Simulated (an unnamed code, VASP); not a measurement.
**LaH3: VASP beside the unnamed code**

Aim: how closely do two programs agree when they are given the same cell, functional and k mesh? The cell is generated by rule, not measured, and may not be a known phase. The cell is taken from a series of runs on this material, whose earlier steps may have relaxed, scaled, displaced or heated it; both programs get it as it stands.

Calculated with the unnamed code; plane waves, with VASP 6.6.1 beside it; PBE.

**1. The starting structure**

The structure is orthorhombic, space group Amm2 (No. 38). The conventional cell has a = 4.373 Å, b = 7.208 Å, c = 4.083 Å, α = 90.00°, β = 90.00°, γ = 90.00°. La has 8 H at 2.34 to 2.39 Å nearest. H has 2 La at 2.34 Å nearest. H has 3 H at 2.36 to 2.42 Å and 3 La at 2.37 to 2.39 Å nearest. Farther neighbours are not listed.

**2. The unnamed code: relaxation of cell and atoms, PBE, pair 1**

The unnamed code runs on its default PAW (the set named soft_2) files.

The relaxed volume is the usual yardstick between codes: in a stiff, nearly cubic crystal its relative difference is about their pressure difference at one cell divided by the bulk modulus.

input.yaml reads:

```yaml
crystal:
  lattice:
    - [4.3727598411, 0.0, 0.0]
    - [0.0, 3.6040780993, 2.0413730829]
    - [0.0, -3.6040780993, 2.0413730829]
  atoms:
    - { symbol: La, position: [0.0, 0.0748588461, 0.0748588461] }
    - { symbol: H, position: [0.5, 0.2766443264, 0.2766443264] }
    - { symbol: H, position: [0.0, 0.4061170759, 0.7423797516] }
    - { symbol: H, position: [0.0, 0.7423797516, 0.4061170759] }
kpoints:
  mp_grid: { grid: [6, 8, 8] }
hamiltonian:
  xc: pbe
scf:
  occupations: { method: fixed }
output:
  forces: true
  stress: true
  eigenvalues: true
relax:
  adjacent_minimum: "off"
  f_tol: 0.001
  max_steps: 60
  cell: { stress_tol: 0.01 }
```

Started as:

```bash
$ dft run input.yaml --threads 4 --pin off --max-ram 7168MiB --backend cpu --events-out ev --progress --plain --runs-dir out
```

Numbers of over 12 decimals in the logs are rounded to 6 here.

Output:

```text
Engine: dft, aarch64-unknown-linux-gnu
Pseudopotentials: kind: paw
Pseudopotential: La, paw, valence charge 11, recommended cutoff 420 eV (normal), La.paw
Pseudopotential: H, paw, valence charge 1, recommended cutoff 420 eV (normal), H.paw
Functional definition: PBE
  parameter kappa = 0.804
  parameter beta = 0.066725
  exchange = pbe_x(kappa = kappa, mu = beta*pi^2/3)
  correlation = pbe_c(beta = beta)
Crystal: 4 atoms, lattice volume = 64.343 Å³
Basis set: ecut = 420 eV, 1225 PW (Γ), exchange–correlation on 60×60×60 points (8 copies of the dense FFT grid, shifted against one another)
Bands: 11, of which v1, the nominal top of the filled ones, is band 7 counted from 1 (6 counted from 0)
Symmetry: 4 space group operations
Space group: Amm2 (ITA 38), of the structure as read, at distance tolerance 4.0e-5 Å
k-points: 84 of 384 (time reversal used)
Non-local potential: La, projectors of the file, l = 0: 3, l = 1: 2, l = 2: 2, l = 3: 3
Non-local potential: H, projectors of the file, l = 0: 2, l = 1: 1
PAW form: soft (Blöchl's): semilocal exchange-correlation on the pseudo side does not see the compensation charge
PAW one-centre angular grid: La, 590 points (default); XC on 64 Gauss nodes
PAW one-centre angular grid: H, 110 points (default); XC on 64 Gauss nodes
Initial density: superposition of atomic densities (neutral atoms: chi_scale 0, normalization atom), corrected by the library's trained network
Initial wavefunctions: pseudopotential atomic-orbital guess
Functional: x = pbe(κ = 0.804, μ = 0.219515), c = pbe(β = 0.066725)
SCF iter   1: F=—  HF=-6299.119648 eV  |F-HF|=—  |Δ(HF+E_count)|=         —  Δρ=4.42e-3  dr2=1.14e-2  ethr=1.77e-3  ⟨swp⟩=3.2  Hψ=4353  notcnv=0  defer=87
preconditioner: auto → none  [insulator: Δε(μ)=0.877 eV  Ē_g=11.544 eV  n_scr=8 (ndim 8)  ℏωp=16.0 eV  f_vac=0.044  ε∞_Penn≈2.9]
SCF iter   2: F=—  HF=-6299.118784 eV  |F-HF|=—  |Δ(HF+E_count)|=   8.64e-4  Δρ=1.65e-3  dr2=8.94e-4  ethr=8.17e-5  ⟨swp⟩=3.4  Hψ=2506  notcnv=0  defer=74
SCF iter   3: F=—  HF=-6299.119919 eV  |F-HF|=—  |Δ(HF+E_count)|=   1.14e-3  Δρ=7.12e-4  dr2=1.43e-4  ethr=6.38e-6  ⟨swp⟩=2.0  Hψ=1348  notcnv=0  defer=166
SCF iter   4: F=—  HF=-6299.120253 eV  |F-HF|=—  |Δ(HF+E_count)|=   3.34e-4  Δρ=9.40e-5  dr2=3.78e-6  ethr=1.02e-6  ⟨swp⟩=2.9  Hψ=1667  notcnv=0  defer=168
SCF iter   5: F=—  HF=-6299.120274 eV  |F-HF|=—  |Δ(HF+E_count)|=   2.11e-5  Δρ=1.87e-5  dr2=1.83e-7  ethr=2.70e-8  ⟨swp⟩=2.4  Hψ=1446  notcnv=0  defer=49
SCF iter   6: F=-6299.120274 eV  HF=-6299.120274 eV  |F-HF|=1.40e-8  |Δ(HF+E_count)|=   5.89e-7  Δρ=2.62e-6  dr2=4.37e-9  ethr=7.14e-10  ⟨swp⟩=6.5  Hψ=5162  notcnv=0
SCF 1 converged in 6 iterations: F = -6299.120274 eV  dr2 = 4.37e-9
  greatest PAW one-centre occupation: 0.973 electrons in one spin orbital (limit 2), on the La atom at site 0 (counted from 0), in its partial waves of l = 0
relax step   1: F+E_penalty+E_count = -6299.12027446 eV  Δ(F+E_penalty+E_count) = +0.000e0 eV  max|allowed force component| = 3.534e-4 eV/Å  Δτ_max = 0.0000 Å  P = +0.001 GPa  Ω = 64.343 Å³  (6 SCF iters, dr2 threshold 1.00e-7 eV, accepted)
Initial density: handed on by an earlier stage of this run
Initial wavefunctions: pseudopotential atomic-orbital guess (no wavefunctions were taken with the density)
iter 1 solved again at ethr=3.80e-8 eV; its pass at ethr=3.10e-3 eV (dr2=5.32e-6 eV) is discarded
SCF iter   1: F=—  HF=-6299.120263 eV  |F-HF|=—  |Δ(HF+E_count)|=         —  Δρ=2.73e-6  dr2=4.41e-9  ethr=3.80e-8  ⟨swp⟩=3.8  Hψ=7187  notcnv=0  defer=117
preconditioner: auto → none  [insulator: Δε(μ)=0.883 eV  Ē_g=11.459 eV  n_scr=8 (ndim 8)  ℏωp=16.0 eV  f_vac=0.035  ε∞_Penn≈3.0]
SCF iter   2: F=—  HF=-6299.120274 eV  |F-HF|=—  |Δ(HF+E_count)|=   1.19e-5  Δρ=1.29e-6  dr2=1.10e-9  ethr=3.15e-11  ⟨swp⟩=2.4  Hψ=1682  notcnv=0  defer=8
SCF iter   3: F=—  HF=-6299.120274 eV  |F-HF|=—  |Δ(HF+E_count)|=   5.49e-9  Δρ=4.40e-7  dr2=1.50e-10  ethr=7.85e-12  ⟨swp⟩=2.2  Hψ=1403  notcnv=0  defer=8
SCF iter   4: F=—  HF=-6299.120274 eV  |F-HF|=—  |Δ(HF+E_count)|=  3.47e-10  Δρ=1.36e-7  dr2=6.21e-12  ethr=1.07e-12  ⟨swp⟩=2.2  Hψ=1413  notcnv=0  defer=8
SCF iter   5: F=-6299.120274 eV  HF=-6299.120274 eV  |F-HF|=9.09e-13  |Δ(HF+E_count)|=  5.46e-12  Δρ=5.21e-8  dr2=8.29e-13  ethr=1.00e-12  ⟨swp⟩=7.1  Hψ=5226  notcnv=0
SCF 2 converged in 5 iterations: F = -6299.120274 eV  dr2 = 8.29e-13
relax step   2: F+E_penalty+E_count = -6299.12027446 eV  Δ(F+E_penalty+E_count) = -3.110e-9 eV  max|allowed force component| = 3.405e-4 eV/Å  Δτ_max = 0.0000 Å  P = +0.001 GPa  Ω = 64.343 Å³  stress off target by 1.99e-3 GPa  SCF on the basis re-selected at this cell (its energy is not comparable with the rows above)  (5 SCF iters)
basis re-selected at this cell: Δ(F+E_penalty+E_count) = -3.110e-9 eV, ΔP = +0.000 GPa vs the last step (what re-selecting the basis moved, of the pressure what is left beyond the Pulay correction that the steps carried, after the strain that the cell walked since its last selection, with what the two solves' SCF thresholds leave and, on support functions, any second-order correction that the steps lacked; it is no m [...]
SCF converged after 5 iterations
Free energy (F): -6299.120274 eV
Harris-Foulkes:  -6299.120274 eV  (|F-HF|=9.09e-13)
Internal energy: -6299.120274 eV  (E = F + TS)
E sigma→0 (E₀):  -6299.120274 eV
Fermi energy:    4.443416 eV
--- Per-component energies (eV) ---
  E_band       = -105.004485
  E_kinetic    = 230.994191
  E_local      = -545.881059  (includes V_loc(G=0)·N_el)
  E_nonlocal   = 100.060037
  E_hartree    = 178.712789
  E_xc         = -165.809352
  E_vxc        = -181.565297  (∫ρ·V_xc dr)
  E_paw        = -5418.258303  (= ΣΔE_a)
  E_vpaw       = -66.034309  (= ΣTr[D̂ρ^β])
  E_aug_tail   = -0.003621  (compensation charges beyond the density's cutoff)
  E_ewald      = -678.934956
  E_smearing   = -0.000000  (= −TS)
  E_closure    = 0.000000  (closes the sum)
  Σ components = -6299.120274   (vs F -6299.120274, Δ=0.00e0)
--- Forces (eV/Å), atoms counted from 1 ---
  atom   1  La     0.00000000     0.00000000    -0.00032105
  atom   2  H      0.00000000     0.00000000     0.00034044
  atom   3  H      0.00000000     0.00033075    -0.00000983
  atom   4  H      0.00000000    -0.00033075    -0.00000983
  max |Σ_I F_I| component: 2.55e-7 eV/Å
--- Stress (GPa, compression-positive) ---
        0.000819       0.000000       0.000000
        0.000000       0.001993       0.000000
        0.000000       0.000000       0.000667
  P = ⅓ Tr σ = 0.0012 GPa (0.012 kbar)
--- Band table (eV; the first three rows and the last of 84) ---
  k-point 0: bands = [... 3 lower, -10.5484, -0.1960, 1.8804, 4.3752, 6.8949, 7.0893, 7.3986, 7.4714]
  k-point 1: bands = [... 3 lower, -10.6012, 0.1120, 1.9627, 3.7992, 7.0910, 7.3890, 7.3931, 7.4536]
  k-point 2: bands = [... 3 lower, -10.6504, 0.8531, 2.1375, 3.0549, 7.3161, 7.3673, 7.3727, 7.5172]
  k-point 83: bands = [... 3 lower, -10.6318, 1.8069, 3.3872, 3.5193, 5.3263, 7.2984, 7.4624, 7.6152]
--- Relaxed structure (1 steps of the walk, 1 accepted, 1 SCFs on fresh bases) ---
  F+E_penalty+E_count = -6299.12027446 eV   max|allowed force component| = 3.405e-4 eV/Å   (the final SCF, on the basis selected at the relaxed cell)
  cell:  # Å, volume = 64.3431 Å³
    - [4.3727598411, 0.0, 0.0]
    - [0.0, 3.6040780993, 2.0413730829]
    - [0.0, -3.6040780993, 2.0413730829]
  atoms:
    - { symbol: La, position: [0.0, 0.074859, 0.074859] }
    - { symbol: H, position: [0.5, 0.276644, 0.276644] }
    - { symbol: H, position: [0.0, 0.4061170759, 0.7423797516] }
    - { symbol: H, position: [0.0, 0.7423797516, 0.4061170759] }
```

Run time: 3.1 s. Hardware: 4 threads of Arm Neoverse V2, shared host; peak memory 0.42 GiB.

**3. VASP: relaxation of cell and atoms, PBE, pair 1**

The same cell, functional and mesh now go to VASP, with its own data sets.

Lines of VASP's logs that name or quote its potential files are left out.

INCAR reads:

```
SYSTEM = LaH3
PREC = Accurate
ENCUT = 500
EDIFF = 1E-07
NELM = 200
ISMEAR = 0
SIGMA = 0.01
LREAL = .FALSE.
ALGO = Normal
GGA = PE
NBANDS = 13
LASPH = .TRUE.
LORBIT = 11
LWAVE = .FALSE.
LCHARG = .FALSE.
ISIF = 3
IBRION = 2
NSW = 80
EDIFFG = -0.005
GGA_COMPAT = .FALSE.
NELMIN = 4
EFERMI = MIDGAP
LMAXMIX = 6
KPAR = 2
```

POSCAR reads:

```
LaH3
1.0
    4.3727600000      0.0000000000      0.0000000000
    0.0000000000      3.6040780000      2.0413730000
    0.0000000000     -3.6040780000      2.0413730000
La H
1 3
Direct
    0.0000000000      0.0748589307      0.0748589307
    0.5000000000      0.2766444447      0.2766444447
    0.0000000000      0.4061172071      0.7423799073
    0.0000000000      0.7423799073      0.4061172071
```

KPOINTS reads:

```
Automatic mesh
0
Gamma
6 8 8
0 0 0
```

Potentials, in the order of the species: La and H (PBE family, release 64).

Started as:

```bash
$ mpirun -np 2 vasp_std
```

Output:

```text
[banner, memory and clock lines left out]
running    2 mpi-ranks, on    1 nodes
 distrk:  each k-point on    1 cores,    2 groups
 distr:  one band on    1 cores,    1 groups

 POSCAR found type information on POSCAR LaH
 POSCAR found :  2 types and       4 ions
 LDA part: xc-table for (Slater+PW92), standard interpolation
 POSCAR, INCAR and KPOINTS ok, starting setup
 FFT: planning ... GRIDC
 FFT: planning ... GRID_SOFT
 FFT: planning ... GRID
 WAVECAR not read
 entering main loop
       N       E                     dE             d eps       ncg     rms          rms(c)
DAV:   1     0.113509188634E+03    0.11351E+03   -0.47795E+03  2184   0.128E+03
DAV:   2    -0.912802022653E+01   -0.12264E+03   -0.11730E+03  3128   0.212E+02
DAV:   3    -0.172616223054E+02   -0.81336E+01   -0.79844E+01  2667   0.872E+01
DAV:   4    -0.177458319894E+02   -0.48421E+00   -0.48359E+00  4175   0.157E+01
DAV:   5    -0.177581429754E+02   -0.12311E-01   -0.12306E-01  3601   0.249E+00    0.631E+00
DAV:   6    -0.167282590299E+02    0.10299E+01   -0.13146E+00  3797   0.680E+00    0.312E+00
DAV:   7    -0.164533859593E+02    0.27487E+00   -0.10810E+00  3645   0.575E+00    0.817E-01
DAV:   8    -0.164658686019E+02   -0.12483E-01   -0.10924E-01  4099   0.349E+00    0.265E-01
DAV:   9    -0.164667696067E+02   -0.90100E-03   -0.18520E-02  3985   0.139E+00    0.155E-01
DAV:  10    -0.164671916250E+02   -0.42202E-03   -0.26059E-03  3106   0.344E-01    0.525E-02
DAV:  11    -0.164674486543E+02   -0.25703E-03   -0.10626E-03  3968   0.246E-01    0.383E-02
DAV:  12    -0.164674053579E+02    0.43296E-04   -0.21490E-04  3996   0.123E-01    0.830E-03
DAV:  13    -0.164674127651E+02   -0.74072E-05   -0.20902E-05  3566   0.289E-02    0.944E-04
DAV:  14    -0.164674129596E+02   -0.19454E-06   -0.10505E-06  4060   0.730E-03    0.665E-04
DAV:  15    -0.164674130425E+02   -0.82856E-07   -0.11949E-07  3872   0.336E-03
   1 F= -.16467413E+02 E0= -.16467413E+02  d E =-.164674E+02
[...]
2 F= -.16467558E+02 E0= -.16467558E+02  d E =-.145094E-03
[...]
3 F= -.16467569E+02 E0= -.16467569E+02  d E =-.156096E-03
[...]
4 F= -.16467579E+02 E0= -.16467579E+02  d E =-.965787E-05
[...]
5 F= -.16467589E+02 E0= -.16467589E+02  d E =-.197762E-04
[...]
6 F= -.16467594E+02 E0= -.16467594E+02  d E =-.552524E-05
 ZBRENT: can't locate minimum, use default step
 trial-energy change:   -0.000006  1 .order   -0.000006   -0.000006   -0.000005
 step:   6.4346(harm= 13.5590)  dis= 0.00262  next Energy=   -16.467614 (dE=-0.253E-04)
 bond charge predicted
       N       E                     dE             d eps       ncg     rms          rms(c)
DAV:   1    -0.164676093034E+02   -0.14923E-04   -0.30887E-03  2982   0.610E-01    0.244E-02
DAV:   2    -0.164676100620E+02   -0.75856E-06   -0.26925E-04  3582   0.173E-01    0.119E-02
DAV:   3    -0.164676059354E+02    0.41266E-05   -0.16295E-05  4157   0.433E-02    0.465E-03
DAV:   4    -0.164676059436E+02   -0.81853E-08   -0.20724E-06  4164   0.121E-02    0.197E-03
DAV:   5    -0.164676062850E+02   -0.34142E-06   -0.22053E-07  3868   0.510E-03    0.614E-04
DAV:   6    -0.164676063676E+02   -0.82633E-07   -0.14175E-08  2220   0.127E-03
   7 F= -.16467606E+02 E0= -.16467606E+02  d E =-.174525E-04
 curvature:  -6.06 expect dE=-0.139E-04 dE for cont linesearch -0.323E-05
 trial: gam= 0.16387 g(F)=  0.208E-05 g(S)=  0.214E-06 ort = 0.166E-05 (trialstep = 0.257E+01)
 search vector abs. value=  0.298E-05
 reached required accuracy - stopping structural energy minimisation
```

Parts of OUTCAR (step 3):

```text
ion  position               nearest neighbor table
   1  0.000  0.075  0.075-
   2  0.500  0.277  0.277-
   3  0.000  0.406  0.742-
   4  0.000  0.742  0.406-

  LATTYP: Found a base centered orthorhombic cell.
 ALAT       =     4.0827460000
 B/A-ratio  =     1.7655166400
 C/A-ratio  =     1.0710340540

 Subroutine GETGRP returns: Found  4 space group operations
 (whereof  4 operations were pure point group operations)

The static configuration has the point symmetry C_2v.

 Found     84 irreducible k-points:

   k-points           NKPTS =     84   k-points in BZ     NKDIM =     84   number of bands    NBANDS=     13

   dimension x,y,z NGX =    32 NGY =   30 NGZ =   30
   dimension x,y,z NGXF=    64 NGYF=   60 NGZF=   60

   ENCUT  =  500.0 eV  36.75 Ry    6.06 a.u.   7.97  7.55  7.55*2*pi/ulx,y,z

   NELECT =      14.0000    total number of electrons

 k-points in reciprocal lattice and weights: Automatic mesh
   0.00000000  0.00000000  0.00000000       0.003
   0.16666667  0.00000000  0.00000000       0.005
   0.33333333  0.00000000  0.00000000       0.005
   0.50000000  0.00000000  0.00000000       0.003
   0.00000000  0.12500000 -0.00000000       0.010
   0.16666667  0.12500000 -0.00000000       0.021
   0.33333333  0.12500000 -0.00000000       0.021
   0.50000000  0.12500000 -0.00000000       0.010
   0.00000000  0.25000000 -0.00000000       0.010
[...]
0.33333333  0.50000000  0.50000000       0.005
   0.50000000  0.50000000  0.50000000       0.003

 average (electrostatic) potential at core
       1-100.5897       2 -31.7688       3 -31.8761       4 -31.8761

 E-fermi :   2.9820

 k-point     1 :       0.0000    0.0000    0.0000
  band No.  band energies     occupation
    ...
      3     -12.5104      2.00000
      4     -12.4545      2.00000
      5      -2.1095      2.00000
      6      -0.0311      2.00000
      7       2.4843      2.00000
      8       4.9930      0.00000
      9       5.1898      0.00000
     10       5.5752      0.00000
     11       5.6472      0.00000
     12       5.7042      0.00000
    ...

 k-point     2 :       0.1667    0.0000    0.0000
  band No.  band energies     occupation
    ...
      3     -12.5069      2.00000
      4     -12.4479      2.00000
      5      -2.0004      2.00000
      6       0.2285      2.00000
      7       2.5014      2.00000
      8       5.0443      0.00000
      9       5.2309      0.00000
     10       5.4974      0.00000
     11       5.6779      0.00000
     12       5.7209      0.00000
    ...

 k-point     3 :       0.3333    0.0000    0.0000
  band No.  band energies     occupation
    ...
      3     -12.4999      2.00000
      4     -12.4360      2.00000
      5      -1.8065      2.00000
      6       0.8219      2.00000
      7       2.5366      2.00000
      8       5.1496      0.00000
      9       5.3216      0.00000
     10       5.3275      0.00000
     11       5.6904      0.00000
     12       5.7120      0.00000
    ...

  Total        0.0025588     -0.0023691      0.0023656      0.0000000      0.0000000      0.0000000
  in kB        0.0640519     -0.0593030      0.0592155      0.0000000      0.0000000      0.0000000
  external PRESSURE =       0.0213214 kB  Pullay stress =       0.0000000 kB

  energy-cutoff  :      500.00
  volume of cell :       64.00
      direct lattice vectors                 reciprocal lattice vectors
     4.361859500  0.000000000  0.000000000     0.229260021  0.000000000  0.000000000
     0.000000000  3.599234512  2.038457249     0.000000000  0.138918428  0.245283535
     0.000000000 -3.599234512  2.038457249     0.000000000 -0.138918428  0.245283535

 POSITION                                       TOTAL-FORCE (eV/Angst)
 -----------------------------------------------------------------------------------
      0.00000      0.00000      0.30355         0.000000      0.000000      0.002056
      2.18093      0.00000      1.13124         0.000000      0.000000      0.003867
      0.00000     -1.20988      2.34029         0.000000     -0.001793     -0.002962
      0.00000      1.20988      2.34029         0.000000      0.001793     -0.002962
 -----------------------------------------------------------------------------------
    total drift:                                0.000000      0.000000      0.000534

  FREE ENERGIE OF THE ION-ELECTRON SYSTEM (eV)
  ---------------------------------------------------
  free  energy   TOTEN  =       -16.4676063676 eV

  energy  without entropy=      -16.4676063676  energy(sigma->0) =      -16.46760637

 reached required accuracy - stopping structural energy minimisation

 total charge
# of ion       s       p       d       f       tot
--------------------------------------------------
    1        2.021   5.678   0.597   0.142   8.438
    2        0.531   0.002   0.000   0.000   0.533
    3        0.550   0.003   0.000   0.000   0.553
    4        0.550   0.003   0.000   0.000   0.553
--------------------------------------------------
tot          3.652   5.685   0.597   0.142  10.077

[... 3 further parts left out ...]
```

**4. Differences**

Known differences besides the potentials themselves: fixed occupations in the unnamed code, narrow Gaussian smearing in VASP; the cutoff is 420 eV in the unnamed code and 500 eV in VASP; the unnamed code adds a Pulay correction to the stress that steers its cell, VASP none. Total energies have different zeros and are not compared.

The two programs side by side:

| quantity | unnamed code | VASP | difference |
| --- | --- | --- | --- |
| volume (Å³) | 64.34 | 64.00 | +0.53 % |
| edge a after relaxation, in the typed setting (Å) | 4.373 | 4.362 | +0.25 % |
| edge b after relaxation, in the typed setting (Å) | 4.142 | 4.136 | +0.14 % |

**5. The unnamed code: relaxation of cell and atoms, PBE, pair 2**

The relaxed volume is the usual yardstick between codes: in a stiff, nearly cubic crystal its relative difference is about their pressure difference at one cell divided by the bulk modulus. Its start cell is another than that of the pair before, and may be another structure of the material.

The cell is taken from a series of runs on this material, whose earlier steps may have relaxed, scaled, displaced or heated it; both programs get it as it stands.

input.yaml, the sections that differ from step 2:

```yaml
crystal:
  lattice:
    - [4.5082434784, 0.0, 0.0]
    - [0.0, 4.5082434784, 0.0]
    - [0.0, 0.0, 4.5678647177]
  atoms:
    - { symbol: La, position: [0.0, 0.0, 0.0] }
    - { symbol: H, position: [0.0, 0.5, 0.8854279933] }
    - { symbol: H, position: [0.0, 0.0, 0.5] }
    - { symbol: H, position: [0.5, 0.0, 0.1145720067] }
kpoints:
  mp_grid: { grid: [6, 6, 6] }
# hamiltonian, scf, output, relax: as in step 2
```

Started as:

```bash
$ dft run input.yaml --threads 4 --pin off --max-ram 7168MiB --backend cpu --events-out ev --progress --plain --runs-dir out
```

Output:

```text
[...]
Crystal: 4 atoms, lattice volume = 92.838 Å³
Basis set: ecut = 420 eV, 1831 PW (Γ), exchange–correlation on 64×64×64 points (8 copies of the dense FFT grid, shifted against one another)
Bands: 11, of which v1, the nominal top of the filled ones, is band 7 counted from 1 (6 counted from 0)
Symmetry: 8 space group operations
[...]
k-points: 40 of 216 (time reversal used)
[...]
--- Relaxed structure (3 steps of the walk, 3 accepted, 1 SCFs on fresh bases) ---
[...]
cell:  # Å, volume = 92.7404 Å³
    - [4.506143, 0.0, 0]
    - [0.0, 4.506143, 0.0]
    - [0, 0.0, 4.567293]
  atoms:
    - { symbol: La, position: [0, 0.0, 0] }
    - { symbol: H, position: [0, 0.500000, 0.884965] }
    - { symbol: H, position: [0, 0.0, 0.5] }
    - { symbol: H, position: [0.500000, 0.0, 0.115035] }
[key lines of the parts left out:]
SCF converged after 5 iterations
Free energy (F): -6298.254572 eV
Fermi energy:    1.398292 eV
P = ⅓ Tr σ = -0.0013 GPa (-0.013 kbar)
```

It took 4.3 s on 4 threads of Arm Neoverse V2, shared host; peak memory 0.43 GiB.

(Part 1 of 2 ends here.)

[Lines on the potential files, build, host, timing and source positions are cut from VASP's logs without a mark.]

[Logs are printed without paths, hosts, clocks, repeated set-up lines and the standing remarks that a program may print on its own settings, such as how far it seeks lower states.]

[Hosts, paths, dates, database ids (printed as entryN), source tags and the programs' standing remarks are cut or masked in the printed files.]

[VASP runs that did not converge can be left out without a line of their own.]
